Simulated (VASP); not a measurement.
# Interstitial C in a supercell of W, part 3 of 4

How easily does interstitial C form in W? The host is relaxed first, then a supercell is run with and without the defect.

VASP 6.6.1, plane waves and PAW; the level of theory is named at each step.

So far. Step 2 (The host at zero pressure): The run ended after 3 ionic steps, 0.003 eV below its first step, once forces and stress met EDIFFG = -0.02. Step 3 (The perfect supercell): The host is treated as a metal, as its relaxation found a gap under 0.3 eV or none, and only the neutral defect is run.

**4. Reference C**

This step: PBEsol; plane waves and PAW (C) (VASP 6.6.1).

System of this step: C. Symmetry: Fd-3m, No. 227, cubic system. The conventional cell has a = 3.570 Å, b = 3.570 Å, c = 3.570 Å, α = 90.00°, β = 90.00°, γ = 90.00°. C has 4 C at 1.55 Å nearest.

The reference for C is its crystal, relaxed at the cutoff of the large cell.

The input, INCAR:

```
SYSTEM = C
PREC = Normal
ENCUT = 400
EDIFF = 1E-05
NELM = 120
ISMEAR = 0
SIGMA = 0.1
LREAL = Auto
ALGO = Fast
GGA = PS
NBANDS = 10
LORBIT = 11
LWAVE = .FALSE.
LCHARG = .FALSE.
KPAR = 8
IBRION = 2
NSW = 25
ISIF = 3
EDIFFG = -0.02
POTIM = 0.4
```

The input, POSCAR:

```
C
1.0
    0.0000000000      1.7850000000      1.7850000000
    1.7850000000      0.0000000000      1.7850000000
    1.7850000000      1.7850000000      0.0000000000
C
2
Direct
    0.0000000000      0.0000000000      0.0000000000
    0.2500000000      0.2500000000      0.2500000000
```

The input, KPOINTS:

```
Automatic mesh
0
Gamma
13 13 13
0 0 0
```

The projector-augmented-wave data sets are C (PBE family, release 64).

Started as:

```sh
> mpirun -np 8 vasp_std
```

The program printed:

```text
[banner, memory and clock lines left out]
running    8 mpi-ranks, on    1 nodes
 distrk:  each k-point on    1 cores,    8 groups
 distr:  one band on    1 cores,    1 groups

 POSCAR found type information on POSCAR C
 POSCAR found :  1 types and       2 ions
 [... a notice as in an earlier step ...]

|                                                                             |
|               ----> ADVICE to this user running VASP <----                  |
|                                                                             |
|     You have a (more or less) 'small supercell' and for smaller cells       |
|     it is recommended to use the reciprocal-space projection scheme!        |
|     The real-space optimization is not efficient for small cells and it     |
|     is also less accurate ...                                               |
|     Therefore, set LREAL=.FALSE. in the INCAR file.                         |
|                                                                             |

 [... a notice as in an earlier step ...]

 LDA part: xc-table for (Slater+PW92), standard interpolation
 POSCAR, INCAR and KPOINTS ok, starting setup
 FFT: planning ... GRIDC
 FFT: planning ... GRID_SOFT
 FFT: planning ... GRID
 WAVECAR not read
 entering main loop
       N       E                     dE             d eps       ncg     rms          rms(c)
DAV:   1    -0.443189789702E+01   -0.44319E+01   -0.41853E+03  1754   0.636E+02
DAV:   2    -0.196317558377E+02   -0.15200E+02   -0.14511E+02  2296   0.107E+02
DAV:   3    -0.199059194078E+02   -0.27416E+00   -0.27373E+00  1984   0.113E+01
DAV:   4    -0.199063794862E+02   -0.46008E-03   -0.46006E-03  1818   0.543E-01
DAV:   5    -0.199063799242E+02   -0.43803E-06   -0.43800E-06  1912   0.162E-02    0.562E+00
RMM:   6    -0.194256565575E+02    0.48072E+00   -0.17913E-01  1680   0.309E+00    0.332E+00
RMM:   7    -0.192567879253E+02    0.16887E+00   -0.25611E-01  1680   0.388E+00    0.685E-01
RMM:   8    -0.192575596369E+02   -0.77171E-03   -0.77494E-03  1680   0.902E-01    0.602E-02
RMM:   9    -0.192576196239E+02   -0.59987E-04   -0.60963E-04  1674   0.234E-01    0.245E-02
RMM:  10    -0.192576291606E+02   -0.95367E-05   -0.63049E-05  1651   0.654E-02
   1 F= -.19257629E+02 E0= -.19257629E+02  d E =-.192576E+02
 curvature:   0.00 expect dE= 0.000E+00 dE for cont linesearch  0.000E+00
 trial: gam= 0.00000 g(F)=  0.685E-44 g(S)=  0.258E-01 ort = 0.000E+00 (trialstep = 0.100E+01)
 search vector abs. value=  0.258E-01
 bond charge predicted
       N       E                     dE             d eps       ncg     rms          rms(c)
DAV:   1    -0.192651555931E+02   -0.75360E-02   -0.40444E-01  1862   0.552E+00    0.588E-01
RMM:   2    -0.192603214299E+02    0.48342E-02   -0.40645E-03  1680   0.564E-01    0.324E-01
RMM:   3    -0.192583616648E+02    0.19598E-02   -0.24195E-03  1680   0.386E-01    0.334E-02
RMM:   4    -0.192583660542E+02   -0.43894E-05   -0.97465E-05  1669   0.105E-01
   2 F= -.19258366E+02 E0= -.19258366E+02  d E =-.736894E-03
 trial-energy change:   -0.000737  1 .order   -0.000151   -0.025811    0.025509
 step:   0.5200(harm=  0.5029)  dis= 0.00000  next Energy=   -19.264423 (dE=-0.679E-02)
 bond charge predicted
       N       E                     dE             d eps       ncg     rms          rms(c)
DAV:   1    -0.192659892313E+02   -0.76276E-02   -0.91460E-02  1790   0.260E+00    0.280E-01
RMM:   2    -0.192649071294E+02    0.10821E-02   -0.89370E-04  1680   0.262E-01    0.155E-01
RMM:   3    -0.192644698939E+02    0.43724E-03   -0.54436E-04  1680   0.182E-01    0.137E-02
RMM:   4    -0.192644702260E+02   -0.33216E-06   -0.22079E-05  1508   0.499E-02
   3 F= -.19264470E+02 E0= -.19264470E+02  d E =-.684107E-02
 curvature:  -0.25 expect dE=-0.827E-07 dE for cont linesearch -0.827E-07
 trial: gam=-0.00356 g(F)=  0.629E-44 g(S)=  0.329E-06 ort = 0.922E-04 (trialstep = 0.904E+00)
 search vector abs. value=  0.104E-09
 reached required accuracy - stopping structural energy minimisation
```

It took 1.2 s on 8 MPI ranks of Intel Xeon 6975P-C (Granite Rapids), shared host; peak memory 0.74 GiB; 4.7 s of CPU time.

OUTCAR, selected parts (step 4):

```text
  LATTYP: Found a face centered cubic cell.
 ALAT       =     3.5700000000

 Subroutine GETGRP returns: Found 48 space group operations
 (whereof 24 operations were pure point group operations)

The static configuration has the point symmetry T_d .
 The point group associated with its full space group is O_h .

 Found     84 irreducible k-points:

   k-points           NKPTS =     84   k-points in BZ     NKDIM =     84   number of bands    NBANDS=     10

   dimension x,y,z NGX =    12 NGY =   12 NGZ =   12
   dimension x,y,z NGXF=    24 NGYF=   24 NGZF=   24

   ENCUT  =  400.0 eV  29.40 Ry    5.42 a.u.   4.12  4.12  4.12*2*pi/ulx,y,z

   NELECT =       8.0000    total number of electrons

 E-fermi :  10.4670

 k-point     1 :       0.0000    0.0000    0.0000
  band No.  band energies     occupation
      1     -11.7974      2.00000
      2       9.9826      2.00000
      3       9.9837      2.00000
      4       9.9837      2.00000
      5      15.5671      0.00000
      6      15.5689      0.00000
      7      15.5689      0.00000
      8      23.7255      0.00000
      9      29.1484      0.00000
    ...

 k-point     2 :       0.0769    0.0000    0.0000
  band No.  band energies     occupation
      1     -11.6311      2.00000
      2       8.8889      2.00000
      3       9.6931      2.00000
      4       9.6941      2.00000
      5      15.9442      0.00000
      6      15.9458      0.00000
      7      16.2124      0.00000
      8      23.8522      0.00000
      9      29.4344      0.00000
    ...

  Total       -0.0023845     -0.0023845     -0.0023845      0.0000000      0.0000000     -0.0000000
  in kB       -0.3427099     -0.3427099     -0.3427099      0.0000000      0.0000000     -0.0000000
  external PRESSURE =      -0.3427099 kB  Pullay stress =       0.0000000 kB

  energy-cutoff  :      400.00
  volume of cell :       11.15
      direct lattice vectors                 reciprocal lattice vectors
     0.000000000  1.773039195  1.773039195    -0.282001662  0.282001662  0.282001662
     1.773039195 -0.000000000  1.773039195     0.282001662 -0.282001662  0.282001662
     1.773039195  1.773039195 -0.000000000     0.282001662  0.282001662 -0.282001662

 POSITION                                       TOTAL-FORCE (eV/Angst)
 -----------------------------------------------------------------------------------
      0.00000      0.00000      0.00000         0.000000      0.000000      0.000000
      0.88652      0.88652      0.88652        -0.000000     -0.000000     -0.000000
 -----------------------------------------------------------------------------------
    total drift:                               -0.000000     -0.000000      0.000000

  FREE ENERGIE OF THE ION-ELECTRON SYSTEM (eV)
  ---------------------------------------------------
  free  energy   TOTEN  =       -19.2644702260 eV

  energy  without entropy=      -19.2644702260  energy(sigma->0) =      -19.26447023

 total charge
# of ion       s       p       d       tot
------------------------------------------
    1        0.830   1.765   0.000   2.595
    2        0.830   1.765   0.000   2.595
--------------------------------------------------
tot          1.660   3.530   0.000   5.189

[... 1 part as in an earlier step ...]

[... 7 further parts left out ...]
```

The gap is read on the k-mesh alone, so it is an upper bound where the band edges lie off the mesh.

The steps of the relaxation:

```csv
step,energy less that of the first step (eV),largest force (eV/Å),pressure (GPa),volume (Å³)
1,0.0000,0.0000,-9.41,11.37
2,-0.0007,0.0000,9.66,10.94
3,-0.0068,0.0000,-0.03,11.15
```

```csv
"conventional cell, symmetrised",before,after,change
a (Å),3.570,3.546,-0.7 %
b (Å),3.570,3.546,-0.7 %
c (Å),3.570,3.546,-0.7 %
volume (Å³/atom),5.69,5.57,-2.0 %
```

The relaxed structure:

```cif
data_structure
_symmetry_space_group_name_H-M 'P 1'
_symmetry_Int_Tables_number 1
_cell_length_a 2.5075
_cell_length_b 2.5075
_cell_length_c 2.5075
_cell_angle_alpha 60.000
_cell_angle_beta 60.000
_cell_angle_gamma 60.000
_cell_volume 11.15
loop_
_atom_site_label
_atom_site_type_symbol
_atom_site_fract_x
_atom_site_fract_y
_atom_site_fract_z
_atom_site_occupancy
C1 C 0.00000 0.00000 0.00000 1
C2 C 0.25000 0.25000 0.25000 1
```

This step gave:

```yaml
electrons: 8
free_energy_toten: -19.26 eV
fermi_energy: 10.47 eV
metallic: no
gap_on_the_k_mesh: 4.030 eV
least_direct_gap_on_the_k_mesh: 5.583 eV
```

The run ended after 3 ionic steps, 0.007 eV below its first step, once forces and stress met EDIFFG = -0.02.

Energy at zero smearing: -19.26447 eV.

(Part 3 of 4 ends here.)

[Lines on the potential files, build, host, timing and source positions are cut from VASP's logs without a mark.]

[Logs are printed without paths, hosts, clocks, repeated set-up lines and the standing remarks that a program may print on its own settings, such as how far it seeks lower states.]

[Hosts, paths, dates, database ids (printed as entryN), source tags and the programs' standing remarks are cut or masked in the printed files.]

[Runs that stopped without an error message from VASP are left out.]

[In band tables of VASP the shares of atoms and orbitals are scaled to a sum of 1 inside the atoms' spheres.]
